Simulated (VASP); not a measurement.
OSZICAR of a VASP run on ZrS2 (1T layered):

OSZICAR:
```
       N       E                     dE             d eps       ncg     rms          rms(c)
DAV:   1     0.164800893818E+03    0.16480E+03   -0.12200E+04   896   0.137E+03
DAV:   2    -0.151232925037E+02   -0.17992E+03   -0.17843E+03  1176   0.315E+02
DAV:   3    -0.240424853178E+02   -0.89192E+01   -0.89053E+01  1600   0.650E+01
DAV:   4    -0.241965552064E+02   -0.15407E+00   -0.15404E+00  1200   0.815E+00
DAV:   5    -0.242012744341E+02   -0.47192E-02   -0.47191E-02  1488   0.102E+00    0.193E+01
DAV:   6    -0.225408370763E+02    0.16604E+01   -0.70012E+00  1080   0.153E+01    0.934E+00
DAV:   7    -0.224548232254E+02    0.86014E-01   -0.67972E-01  1304   0.492E+00    0.363E+00
DAV:   8    -0.224572900822E+02   -0.24669E-02   -0.78531E-02  1256   0.186E+00    0.101E+00
DAV:   9    -0.224562679275E+02    0.10222E-02   -0.10281E-02  1184   0.776E-01    0.394E-01
DAV:  10    -0.224563788458E+02   -0.11092E-03   -0.12013E-03  1408   0.282E-01    0.120E-01
DAV:  11    -0.224563623501E+02    0.16496E-04   -0.44981E-05  1184   0.501E-02    0.400E-02
DAV:  12    -0.224563721101E+02   -0.97599E-05   -0.21208E-05  1240   0.416E-02    0.152E-02
DAV:  13    -0.224563715706E+02    0.53944E-06   -0.13423E-06   840   0.859E-03
   1 F= -.18756621E+02 E0= -.18756609E+02  d E =-.187566E+02
       N       E                     dE             d eps       ncg     rms          rms(c)
DAV:   1    -0.231331609944E+02   -0.67679E+00   -0.34507E+01   984   0.553E+01    0.131E+01
DAV:   2    -0.222580163309E+02    0.87514E+00   -0.19488E+00   928   0.139E+01    0.403E+00
DAV:   3    -0.220609078550E+02    0.19711E+00   -0.11583E+00  1320   0.765E+00    0.177E+00
DAV:   4    -0.220795669177E+02   -0.18659E-01   -0.61440E-02  1120   0.170E+00    0.966E-01
DAV:   5    -0.220892557487E+02   -0.96888E-02   -0.19115E-02  1504   0.753E-01    0.474E-01
DAV:   6    -0.220931424596E+02   -0.38867E-02   -0.94440E-03  1568   0.570E-01    0.878E-02
DAV:   7    -0.220931848427E+02   -0.42383E-04   -0.20865E-04  1128   0.133E-01    0.321E-02
DAV:   8    -0.220931795941E+02    0.52486E-05   -0.96237E-06  1232   0.282E-02    0.154E-02
DAV:   9    -0.220931795396E+02    0.54542E-07   -0.16588E-06   752   0.125E-02
   2 F= -.18713953E+02 E0= -.18713669E+02  d E =0.426683E-01
       N       E                     dE             d eps       ncg     rms          rms(c)
DAV:   1    -0.226893211756E+02   -0.59614E+00   -0.11786E+01  1016   0.333E+01    0.722E+00
DAV:   2    -0.224329612704E+02    0.25636E+00   -0.92210E-01  1008   0.938E+00    0.244E+00
DAV:   3    -0.223488157596E+02    0.84146E-01   -0.29992E-01  1304   0.417E+00    0.786E-01
DAV:   4    -0.223543556607E+02   -0.55399E-02   -0.21913E-02  1144   0.859E-01    0.444E-01
DAV:   5    -0.223585071707E+02   -0.41515E-02   -0.13797E-02  1568   0.550E-01    0.177E-01
DAV:   6    -0.223588996369E+02   -0.39247E-03   -0.78435E-04  1440   0.191E-01    0.760E-02
DAV:   7    -0.223588999055E+02   -0.26863E-06   -0.64318E-05  1104   0.770E-02    0.293E-02
DAV:   8    -0.223588945025E+02    0.54030E-05   -0.14830E-05  1352   0.369E-02    0.964E-03
DAV:   9    -0.223588952616E+02   -0.75916E-06   -0.23187E-06   744   0.113E-02
   3 F= -.18791056E+02 E0= -.18790970E+02  d E =-.344352E-01
       N       E                     dE             d eps       ncg     rms          rms(c)
DAV:   1    -0.223485475221E+02    0.10347E-01   -0.12259E+00   896   0.791E+00    0.856E-01
DAV:   2    -0.223421995300E+02    0.63480E-02   -0.61697E-02  1096   0.211E+00    0.439E-01
DAV:   3    -0.223397005206E+02    0.24990E-02   -0.74811E-03  1376   0.629E-01    0.228E-01
DAV:   4    -0.223396260093E+02    0.74511E-04   -0.11843E-03  1424   0.203E-01    0.127E-01
DAV:   5    -0.223396998776E+02   -0.73868E-04   -0.47814E-04  1392   0.136E-01    0.881E-02
DAV:   6    -0.223397526556E+02   -0.52778E-04   -0.11684E-04  1408   0.645E-02    0.152E-02
DAV:   7    -0.223397570361E+02   -0.43805E-05   -0.10390E-05  1376   0.210E-02    0.541E-03
DAV:   8    -0.223397572927E+02   -0.25665E-06   -0.60848E-07   552   0.688E-03
   4 F= -.18805624E+02 E0= -.18805351E+02  d E =-.145682E-01
       N       E                     dE             d eps       ncg     rms          rms(c)
DAV:   1    -0.223225650656E+02    0.17192E-01   -0.85292E+00   896   0.209E+01    0.229E+00
DAV:   2    -0.222769201976E+02    0.45645E-01   -0.42775E-01  1104   0.554E+00    0.110E+00
DAV:   3    -0.222596561753E+02    0.17264E-01   -0.62989E-02  1352   0.181E+00    0.597E-01
DAV:   4    -0.222597623240E+02   -0.10615E-03   -0.75914E-03  1264   0.500E-01    0.344E-01
DAV:   5    -0.222602003654E+02   -0.43804E-03   -0.33603E-03  1408   0.353E-01    0.250E-01
DAV:   6    -0.222606056722E+02   -0.40531E-03   -0.89916E-04  1424   0.173E-01    0.419E-02
DAV:   7    -0.222606369291E+02   -0.31257E-04   -0.89956E-05  1424   0.605E-02    0.184E-02
DAV:   8    -0.222606372000E+02   -0.27093E-06   -0.55749E-06  1136   0.169E-02
   5 F= -.18814067E+02 E0= -.18813794E+02  d E =-.230104E-01
       N       E                     dE             d eps       ncg     rms          rms(c)
DAV:   1    -0.222984239378E+02   -0.37787E-01   -0.93075E-01   896   0.696E+00    0.768E-01
DAV:   2    -0.222939929733E+02    0.44310E-02   -0.49285E-02  1128   0.188E+00    0.422E-01
DAV:   3    -0.222921170860E+02    0.18759E-02   -0.45020E-03  1344   0.498E-01    0.230E-01
DAV:   4    -0.222919424668E+02    0.17462E-03   -0.11954E-03  1424   0.206E-01    0.115E-01
DAV:   5    -0.222919876646E+02   -0.45198E-04   -0.38588E-04  1432   0.123E-01    0.703E-02
DAV:   6    -0.222920093293E+02   -0.21665E-04   -0.71100E-05  1392   0.516E-02    0.141E-02
DAV:   7    -0.222920098956E+02   -0.56627E-06   -0.69018E-06  1368   0.165E-02
   6 F= -.18816493E+02 E0= -.18816222E+02  d E =-.254369E-01
       N       E                     dE             d eps       ncg     rms          rms(c)
DAV:   1    -0.222902132538E+02    0.17961E-02   -0.37070E-03   912   0.437E-01    0.470E-02
DAV:   2    -0.222901941627E+02    0.19091E-04   -0.19103E-04  1120   0.116E-01    0.250E-02
DAV:   3    -0.222901863698E+02    0.77929E-05   -0.20138E-05  1360   0.328E-02    0.137E-02
DAV:   4    -0.222901862174E+02    0.15236E-06   -0.37186E-06   960   0.117E-02
   7 F= -.18816499E+02 E0= -.18816228E+02  d E =-.254432E-01
       N       E                     dE             d eps       ncg     rms          rms(c)
DAV:   1    -0.222841907503E+02    0.59956E-02   -0.25551E-01   896   0.418E+00    0.460E-01
DAV:   2    -0.222806269525E+02    0.35638E-02   -0.19671E-02  1056   0.104E+00    0.243E-01
DAV:   3    -0.222800023287E+02    0.62462E-03   -0.13746E-03  1264   0.262E-01    0.880E-02
DAV:   4    -0.222798760745E+02    0.12625E-03   -0.48060E-04  1424   0.145E-01    0.505E-02
DAV:   5    -0.222798870582E+02   -0.10984E-04   -0.35544E-05  1376   0.398E-02    0.223E-02
DAV:   6    -0.222798920403E+02   -0.49820E-05   -0.13771E-05  1376   0.252E-02    0.334E-03
DAV:   7    -0.222798919889E+02    0.51364E-07   -0.13987E-06   584   0.793E-03
   8 F= -.18817257E+02 E0= -.18816985E+02  d E =-.757826E-03
       N       E                     dE             d eps       ncg     rms          rms(c)
DAV:   1    -0.222803044463E+02   -0.41241E-03   -0.34395E-04   904   0.152E-01    0.171E-02
DAV:   2    -0.222802997433E+02    0.47029E-05   -0.27183E-05  1048   0.387E-02    0.918E-03
DAV:   3    -0.222802989628E+02    0.78050E-06   -0.17214E-06   768   0.978E-03
   9 F= -.18817259E+02 E0= -.18816987E+02  d E =-.759494E-03
       N       E                     dE             d eps       ncg     rms          rms(c)
DAV:   1    -0.222996848622E+02   -0.19385E-01   -0.17665E-01   912   0.375E+00    0.714E-01
DAV:   2    -0.222970274480E+02    0.26574E-02   -0.10890E-02  1144   0.844E-01    0.268E-01
DAV:   3    -0.222961852823E+02    0.84217E-03   -0.24237E-03  1128   0.423E-01    0.683E-02
DAV:   4    -0.222961944613E+02   -0.91791E-05   -0.42154E-04  1416   0.115E-01    0.559E-02
DAV:   5    -0.222962123506E+02   -0.17889E-04   -0.27952E-05  1464   0.342E-02    0.255E-02
DAV:   6    -0.222962181256E+02   -0.57750E-05   -0.31879E-05  1464   0.348E-02    0.939E-03
DAV:   7    -0.222962177537E+02    0.37192E-06   -0.11537E-06   664   0.898E-03
  10 F= -.18816913E+02 E0= -.18816640E+02  d E =0.345616E-03
       N       E                     dE             d eps       ncg     rms          rms(c)
DAV:   1    -0.222873237000E+02    0.88944E-02   -0.80061E-02   912   0.252E+00    0.486E-01
DAV:   2    -0.222860979455E+02    0.12258E-02   -0.49273E-03  1128   0.569E-01    0.180E-01
DAV:   3    -0.222857162100E+02    0.38174E-03   -0.10720E-03  1120   0.283E-01    0.469E-02
DAV:   4    -0.222857234276E+02   -0.72177E-05   -0.19506E-04  1416   0.788E-02    0.380E-02
DAV:   5    -0.222857362599E+02   -0.12832E-04   -0.12411E-05  1456   0.230E-02    0.174E-02
DAV:   6    -0.222857438636E+02   -0.76037E-05   -0.14635E-05  1472   0.236E-02    0.619E-03
DAV:   7    -0.222857445691E+02   -0.70549E-06   -0.47625E-07   496   0.601E-03
  11 F= -.18817379E+02 E0= -.18817107E+02  d E =-.119883E-03
```

Question: Which electronic solver shows in the log?

Answer: It is blocked Davidson (ALGO = Normal, or the opening steps of other solvers). The INCAR had ALGO = Normal.

Question: Can the final energy be trusted as converged?

Answer: Self-consistency was reached. It stopped with EDIFF = 1E-6, NELM = 100, NSW = 40 and EDIFFG = -0.02 after 11 ionic steps (PBEsol GGA, plane waves, VASP's PBE PAW potentials (set 64)). Energy and stress use the plane-wave basis of the starting cell. Without a dispersion term in the relaxation, distances and binding between the weakly bound layers, chains or molecules are unreliable, and so is what depends on them.

The compound is ZrS2 in the 1T layered structure. This run relaxes it under an external pressure of 10 GPa. Symmetry was kept, so distortions that lower it aren't found.
